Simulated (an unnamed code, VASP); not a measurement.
# Cross-check of SnTe between VASP and the unnamed code, part 2 of 2

Aim: how closely do two programs agree when they are given the same cell, functional and k mesh? The cell is taken from a series of runs on this material, whose earlier steps may have relaxed, scaled, displaced or heated it; both programs get it as it stands.

VASP 6.6.1 and the unnamed code.

So far: The starting structure; the unnamed code: G0W0 gap, PBE.

### 3. VASP: G0W0 gap, PBE

Level of this step: G0W0 on PBE; plane waves and PAW (Sn_d_GW, Te_GW) (VASP).

The same cell, functional and mesh now go to VASP, with its own data sets.

Lines of VASP's logs that name or quote its potential files are left out.

The run reads the wave functions of an earlier VASP run, which isn't shown here.

INCAR

```
SYSTEM = SnTe
PREC = Accurate
ENCUT = 300
ISMEAR = 0
SIGMA = 0.01
LREAL = .FALSE.
GGA = PE
NBANDS = 512
ALGO = EVGW0
NELMGW = 1
ENCUTGW = 38
NOMEGA = 64
PRECFOCK = Fast
NBANDSGW = 48
LWAVE = .FALSE.
LCHARG = .FALSE.
```

POSCAR

```
SnTe
1.0
    4.6996032096      0.0000000000      0.0000000000
    0.0000000000      4.5447197930      0.0000000000
    0.0000000000      0.0000000000     41.6000000000
Sn Te
4 4
Direct
    0.0794067284      0.2500000000      0.3905027063
    0.5813456068      0.7500000000      0.4603945484
    0.9205932716      0.7500000000      0.6094972937
    0.4186543932      0.2500000000      0.5396054516
    0.5175061868      0.7500000000      0.3897058826
    0.0158126123      0.2500000000      0.4604911314
    0.4824938132      0.2500000000      0.6102941174
    0.9841873877      0.7500000000      0.5395088686
```

KPOINTS

```
Automatic mesh
0
Gamma
4 4 1
0 0 0
```

PAW data sets: Sn_d_GW and Te_GW (PBE family, release 64).

The run is started by

```console
mpirun -np 16 vasp_std
```

Numbers of over 12 decimals in the logs are rounded to 6 here.

Log:

```text
[banner, memory and clock lines left out]
running   16 mpi-ranks, on    1 nodes
 distrk:  each k-point on   16 cores,    1 groups
 distr:  one band on    1 cores,   16 groups

 POSCAR found type information on POSCAR SnTe
 POSCAR found :  2 types and       8 ions
|                                                                             |
|           W    W    AA    RRRRR   N    N  II  N    N   GGGG   !!!           |
|           W    W   A  A   R    R  NN   N  II  NN   N  G    G  !!!           |
|           W    W  A    A  R    R  N N  N  II  N N  N  G       !!!           |
|           W WW W  AAAAAA  RRRRR   N  N N  II  N  N N  G  GGG   !            |
|           WW  WW  A    A  R   R   N   NN  II  N   NN  G    G                |
|           W    W  A    A  R    R  N    N  II  N    N   GGGG   !!!           |
|                                                                             |
|     For optimal performance we recommend to set                             |
|       NCORE = 2 up to number-of-cores-per-socket                            |
|     NCORE specifies how many cores store one orbital (NPAR=cpu/NCORE).      |
|     This setting can greatly improve the performance of VASP for DFT.       |
|     The default, NCORE=1 might be grossly inefficient on modern             |
|     multi-core architectures or massively parallel machines. Do your        |
|     Unfortunately you need to use the default for GW and RPA                |
|     calculations (for HF NCORE is supported but not extensively tested      |
|     yet).                                                                   |
|                                                                             |

|                                                                             |
|           W    W    AA    RRRRR   N    N  II  N    N   GGGG   !!!           |
|           W    W   A  A   R    R  NN   N  II  NN   N  G    G  !!!           |
|           W    W  A    A  R    R  N N  N  II  N N  N  G       !!!           |
|           W WW W  AAAAAA  RRRRR   N  N N  II  N  N N  G  GGG   !            |
|           WW  WW  A    A  R   R   N   NN  II  N   NN  G    G                |
|           W    W  A    A  R    R  N    N  II  N    N   GGGG   !!!           |
|                                                                             |
|     The default for ENCUTGWSOFT is different in this version of VASP.       |
|     please manually set ENCUTGWSOFT =38 in the INCAR file.                  |
|                                                                             |

 LDA part: xc-table for (Slater+PW92), standard interpolation
 found WAVECAR, reading the header
 POSCAR, INCAR and KPOINTS ok, starting setup
 FFT: planning ... GRIDC
 FFT: planning ... GRID_SOFT
 FFT: planning ... GRID
 reading WAVECAR
 the WAVECAR file was read successfully
 initial charge from wavefunction

 The Fermi energy was updated, please check that it is located mid-gap
 values below the HOMO (VB) or above the LUMO (CB) will cause erroneous energies
 E-fermi :  -1.2392

 calculate exact exchange contribution
 the WAVEDER file was read successfully
energies w=
    0.000    0.000    0.528    0.000    1.054    0.000    1.578    0.000
    2.099    0.000    2.616    0.000    3.129    0.000    3.635    0.000
    4.136    0.000    4.631    0.000    5.119    0.000    5.601    0.000
    6.076    0.000    6.545    0.000    7.008    0.000    7.466    0.000
    7.919    0.000    8.367    0.000    8.812    0.000    9.253    0.000
    9.693    0.000   10.131    0.000   10.568    0.000   11.006    0.000
   11.444    0.000   11.885    0.000   12.329    0.000   12.777    0.000
   13.231    0.000   13.691    0.000   14.160    0.000   14.638    0.000
   15.127    0.000   15.628    0.000   16.145    0.000   16.678    0.000
   17.230    0.000   17.803    0.000   18.402    0.000   19.027    0.000
   19.685    0.000   20.378    0.000   21.111    0.000   21.891    0.000
   22.723    0.000   23.616    0.000   24.578    0.000   25.621    0.000
   26.756    0.000   28.001    0.000   29.373    0.000   30.897    0.000
   32.601    0.000   34.523    0.000   36.710    0.000   39.222    0.000
   42.143    0.000   45.580    0.000   49.688    0.000   54.682    0.000
   60.883    0.000   68.785    0.000   79.187    0.000   93.484    0.000
 responsefunction array rank=     512
 LDA part: xc-table for (Slater+PW92), standard interpolation

 allocating   4 responsefunctions rank=   512
 shmem allocating  64 responsefunctions rank=   512
 response function shared by NCSHMEM nodes    1
 Doing            4  frequencies on each core in blocks of           64
NQ=   1    0.0000    0.0000    0.0000,
|.........|.........|.........|.........|.........|.........|.........|.........
 performed       1046000 updates of chi_q(r,r)
 total number of BLAS operations       2068.01 Gflops
NQ=   2    0.2500    0.0000    0.0000,
|.........|.........|.........|.........|.........|.........|.........|.........
 performed       2338000 updates of chi_q(r,r)
 total number of BLAS operations       4380.99 Gflops
NQ=   3    0.5000    0.0000    0.0000,
|.........|.........|.........|.........|.........|.........|.........|.........
 performed       3384000 updates of chi_q(r,r)
 total number of BLAS operations       6309.95 Gflops
NQ=   4    0.0000    0.2500    0.0000,
|.........|.........|.........|.........|.........|.........|.........|.........
 performed       4676000 updates of chi_q(r,r)
 total number of BLAS operations       8622.93 Gflops
NQ=   5    0.2500    0.2500    0.0000,
|.........|.........|.........|.........|.........|.........|.........|.........
 performed       6066000 updates of chi_q(r,r)
 total number of BLAS operations      11069.94 Gflops
NQ=   6    0.5000    0.2500    0.0000,
|.........|.........|.........|.........|.........|.........|.........|.........
 performed       7358000 updates of chi_q(r,r)
 total number of BLAS operations      13182.10 Gflops
NQ=   7    0.0000    0.5000    0.0000,
|.........|.........|.........|.........|.........|.........|.........|.........
 performed       8404000 updates of chi_q(r,r)
 total number of BLAS operations      15143.34 Gflops
NQ=   8    0.2500    0.5000    0.0000,
|.........|.........|.........|.........|.........|.........|.........|.........
 performed       9696000 updates of chi_q(r,r)
 total number of BLAS operations      17505.48 Gflops
NQ=   9    0.5000    0.5000    0.0000,
|.........|.........|.........|.........|.........|.........|.........|.........
 performed      10742000 updates of chi_q(r,r)
 total number of BLAS operations      19370.68 Gflops
 resolving degeneracies of screened two electron integrals

 calculate QP shifts <psi_nk| G(iteration)W_0 |psi_nk>: iteration 1
 entering main loop
```

OUTCAR, selected parts (step 3):

```text
ion  position               nearest neighbor table
   1  0.079  0.250  0.391-   6 2.93   5 3.07   5 3.07
   2  0.581  0.750  0.460-   5 2.96   6 3.05   6 3.05
   3  0.921  0.750  0.609-   8 2.93   7 3.07   7 3.07
   4  0.419  0.250  0.540-   7 2.96   8 3.05   8 3.05
   5  0.518  0.750  0.390-   2 2.96   1 3.07   1 3.07
   6  0.016  0.250  0.460-   1 2.93   2 3.05   2 3.05
   7  0.482  0.250  0.610-   4 2.96   3 3.07   3 3.07
   8  0.984  0.750  0.540-   3 2.93   4 3.05   4 3.05

  LATTYP: Found a simple orthorhombic cell.
 ALAT       =     4.5447197930
 B/A-ratio  =     1.0340798605
 C/A-ratio  =     9.1534796192

 Subroutine GETGRP returns: Found  4 space group operations
 (whereof  2 operations were pure point group operations)

The static configuration has the point symmetry S_2 .
 The point group associated with its full space group is C_2h.

 Found      9 irreducible k-points:

   k-points           NKPTS =      9   k-points in BZ     NKDIM =     16   number of bands    NBANDS=    512

   dimension x,y,z NGX =    28 NGY =   28 NGZ =  240
   dimension x,y,z NGXF=    56 NGYF=   56 NGZF=  480

   ENCUT  =  300.0 eV  22.05 Ry    4.70 a.u.   6.64  6.42 58.75*2*pi/ulx,y,z

   NELECT =      80.0000    total number of electrons

  energy-cutoff  :      300.00
  volume of cell :      888.51
      direct lattice vectors                 reciprocal lattice vectors
     4.699603210  0.000000000  0.000000000     0.212783921  0.000000000  0.000000000
     0.000000000  4.544719793  0.000000000     0.000000000  0.220035568  0.000000000
     0.000000000  0.000000000 41.600000000     0.000000000  0.000000000  0.024038462

 k-points in reciprocal lattice and weights: Automatic mesh
   0.00000000  0.00000000  0.00000000       0.062
   0.25000000  0.00000000  0.00000000       0.125
   0.50000000  0.00000000  0.00000000       0.062
   0.00000000  0.25000000  0.00000000       0.125
   0.25000000  0.25000000  0.00000000       0.250
   0.50000000  0.25000000  0.00000000       0.125
   0.00000000  0.50000000  0.00000000       0.062
   0.25000000  0.50000000  0.00000000       0.125
   0.50000000  0.50000000  0.00000000       0.062

 E-fermi :  -1.2392

 QP shifts <psi_nk| G(iteration)W_0 |psi_nk>: iteration 1
 for sc-GW calculations column KS-energies equals QP-energies in previous step
 and V_xc(KS)=  KS-energies - (<T + V_ion + V_H > + <T+V_H+V_ion>^1  + <V_x>^1)
 k-point   1 :       0.0000    0.0000    0.0000
  band No.  KS-energies  QP-energies   sigma(KS)   V_xc(KS)     V^pw_x(r,r')   Z            occupation Imag(sigma)
    ...
     37      -3.1731      -3.2203     -10.2737     -10.2106     -12.1860       0.7481       2.0000       0.0767
     38      -3.0783      -3.0989     -10.4634     -10.4360     -12.3473       0.7518       2.0000       0.0676
     39      -2.3596      -2.3799     -10.2249     -10.1983     -11.7237       0.7614       2.0000       0.0517
     40      -2.0749      -2.0635     -10.5306     -10.5455     -12.0492       0.7660       2.0000       0.0468
     41      -0.5965      -0.2471      -8.2248      -8.6776      -5.5085       0.7717       0.0000      -0.0577
     42       0.6817       1.0277      -7.6471      -8.0968      -4.5678       0.7695       0.0000      -0.0908
     43       0.9666       1.2636      -8.2245      -8.6103      -4.8399       0.7700       0.0000      -0.0788
     44       1.0450       1.2756      -7.9596      -8.2584      -4.5582       0.7717       0.0000      -0.0788
    ...

 k-point   2 :       0.2500    0.0000    0.0000
  band No.  KS-energies  QP-energies   sigma(KS)   V_xc(KS)     V^pw_x(r,r')   Z            occupation Imag(sigma)
    ...
     37      -2.6971      -2.7181     -10.1864     -10.1588     -11.5690       0.7588       2.0000       0.0583
     38      -2.5998      -2.6243     -10.2098     -10.1776     -11.6387       0.7628       2.0000       0.0519
     39      -2.2247      -2.1576     -10.3751     -10.4624     -11.5562       0.7688       2.0000       0.0390
     40      -2.0260      -1.9470     -10.4219     -10.5243     -11.5373       0.7718       2.0000       0.0353
     41      -0.6132      -0.2702      -8.0667      -8.5094      -5.2792       0.7747       0.0000      -0.0576
     42       0.0670       0.5396      -8.9847      -9.6005      -6.1799       0.7675       0.0000      -0.0598
     43       0.2640       0.7518      -8.9633      -9.6006      -6.1288       0.7653       0.0000      -0.0636
     44       0.3122       0.7885      -9.0224      -9.6491      -6.0186       0.7600       0.0000      -0.0712
    ...

 k-point   3 :       0.5000    0.0000    0.0000
  band No.  KS-energies  QP-energies   sigma(KS)   V_xc(KS)     V^pw_x(r,r')   Z            occupation Imag(sigma)
    ...
     37      -2.2266      -2.1588     -10.1460     -10.2335     -10.9550       0.7759       2.0000       0.0307
     38      -2.0547      -2.0044      -9.9345      -9.9993     -10.4939       0.7762       2.0000       0.0245
     39      -1.8813      -1.8013     -10.0966     -10.1997     -10.7051       0.7763       2.0000       0.0240
     40      -1.8652      -1.7776      -9.9844     -10.0966     -10.4550       0.7815       2.0000       0.0175
     41      -0.5735      -0.1568      -9.1636      -9.7037      -6.9916       0.7715       0.0000      -0.0391
     42      -0.4782      -0.0603      -8.9667      -9.5098      -6.3141       0.7696       0.0000      -0.0531
     43      -0.4562       0.0007      -8.9255      -9.5187      -6.4861       0.7704       0.0000      -0.0479
     44      -0.2371       0.2829      -9.1191      -9.7919      -6.5674       0.7728       0.0000      -0.0507
    ...

 k-point   4 :       0.0000    0.2500    0.0000
  band No.  KS-energies  QP-energies   sigma(KS)   V_xc(KS)     V^pw_x(r,r')   Z            occupation Imag(sigma)
    ...
     37      -2.6904      -2.7322     -10.1775     -10.1226     -11.6120       0.7619       2.0000       0.0528
     38      -2.5592      -2.5841     -10.1634     -10.1306     -11.4640       0.7613       2.0000       0.0517
     39      -2.2620      -2.2368     -10.4030     -10.4360     -11.7541       0.7643       2.0000       0.0453
     40      -2.2433      -2.1885     -10.3901     -10.4614     -11.5784       0.7700       2.0000       0.0385
     41      -0.4869      -0.1185      -8.1244      -8.6015      -5.3223       0.7720       0.0000      -0.0600
     42      -0.0343       0.4063      -8.7817      -9.3544      -5.9322       0.7693       0.0000      -0.0596
     43       0.2381       0.7444      -9.0003      -9.6636      -6.0304       0.7634       0.0000      -0.0678
     44       0.4561       0.9545      -9.0427      -9.6991      -6.0214       0.7593       0.0000      -0.0745
    ...

[... 4 further parts left out ...]
```

### 4. Side by side

Known differences besides the potentials themselves: fixed occupations in the unnamed code, narrow Gaussian smearing in VASP; the unnamed code cuts the interaction across the vacuum, VASP repeats the sheet without a dipole correction; the data sets hold 120 valence electrons in the unnamed code (on its PAW soft_1 files) and 80 in VASP; the cutoff is 420 eV in the unnamed code and 300 eV in VASP; VASP leaves aspherical gradient terms in its spheres out (LASPH is not set), the unnamed code keeps them; the unnamed code integrates over frequency by contour deformation, VASP on a grid of NOMEGA points; the unnamed code's G0W0 levels solve the quasiparticle equation, VASP's are linearised. Total energies have different zeros and are not compared.

Compared:

```tsv
quantity	unnamed code	VASP	difference
G0W0 gap on the mesh (eV)	1.38	1.51	-0.13
Kohn-Sham gap under it (eV)	1.25	1.25	0.00
```

Where the cell holds vacuum, a pressure given here is an average over it and none of the material.

### 5. Summary of results

```
difference in G0W0 gap on the mesh (G0W0 gap, PBE) : -0.13 eV
```

What this shows: The difference in G0W0 gap on the mesh is -0.13 eV (G0W0 gap, PBE). The data sets hold unlike numbers of valence electrons (120 in the unnamed code and 80 in VASP), so part of the differences may come from the potentials. Such differences can come from data sets, numerical settings and the points named under the comparisons, not from the functional's error against experiment.

[Lines on the potential files, build, host, timing and source positions are cut from VASP's logs without a mark.]

[Logs are printed without paths, hosts, clocks, repeated set-up lines and the standing remarks that a program may print on its own settings, such as how far it seeks lower states.]

[Hosts, paths, dates, database ids (printed as entryN), source tags and the programs' standing remarks are cut or masked in the printed files.]

[VASP runs that did not converge can be left out without a line of their own.]
